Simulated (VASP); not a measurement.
Set up this calculation in VASP 6.6.1, as the native input.

```
Task                   : single point
Functional             : PBE
Potentials or basis    : VASP PAW PBE potentials, release 64 (Ir, P)
Cutoff                 : 520 eV
k mesh                 : 6 × 5 × 3
Occupations            : fermi-dirac, width 0.1 eV
Spin                   : no spin polarisation
Dipole correction      : no
Further INCAR settings : ALGO = Normal; EDIFF = 1e-07; NBANDS = 22
```

The structure of PIr lies in POSCAR:

```
PIr
1.0
    2.7875100000      0.0000000000      0.0000000000
    0.0000000000      3.6153690000      0.0000000000
    0.0000000000      0.0000000000      6.1457750000
Ir P
2 2
Direct
    0.2500000000      0.7500000000      0.4527000000
    0.7500000000      0.2500000000      0.5473000000
    0.2500000000      0.2500000000      0.2213000000
    0.7500000000      0.7500000000      0.7787000000
```

The cell was built by a generator and needn't be a form met in nature.

One way to write it, as run:

INCAR

```
PREC = Accurate
ENCUT = 520
EDIFF = 1E-7
ISMEAR = -1
SIGMA = 0.1
LREAL = F
LASPH = T
NELM = 80
ALGO = Normal
ISIF = 2
LWAVE = F
LCHARG = F
GGA = PE
NBANDS = 22
```

KPOINTS

```
regular mesh
0
Gamma
  6 5 3
```

Potentials or basis: VASP PAW PBE potentials, release 64 (Ir, P).

The run is started by

```bash
$ cat potpaw_PBE.64/Ir/POTCAR potpaw_PBE.64/P/POTCAR > POTCAR
$ mpirun -np 1 vasp_std > vasp.out
```

Results of the run:

The pressure is 66.4 GPa. The largest force is 5.014 eV/Å. The band gap on the k mesh is none (metal or under the smearing width).

Caveat: the k mesh is coarse (spacing up to 0.38 Å⁻¹), so the values aren't converged; the pressure on the cell as given is tens of GPa; forces of over 1 eV/Å show positions far from the minimum, so gaps and moduli don't describe the material at rest.

Wall time 22 s on 1 thread of AMD EPYC 9R14 (Zen 4), on a shared host, peak memory 0.16 GiB.
